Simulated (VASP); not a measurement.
Method: PBEsol GGA, VASP's PBE PAW potentials (set 64) (plane waves; VASP 6.6.1).

Gaps are without spin-orbit coupling.

```json
{
 "volume_per_atom": "29.37 Å^3/atom",
 "band gap (over mesh and band path)": "0.38 eV",
 "smallest direct gap (over mesh and band path)": "0.38 eV"
}
```

**Question.** Which relaxed crystal gives these values?
(A) NaLiZnS2, P3m1 (156)
(B) ZnCl2, I-42d (122)
(C) ZrSe2, P-3m1 (164)
(D) InSe, R3m (160)

**Answer.** D, InSe, R3m (160)
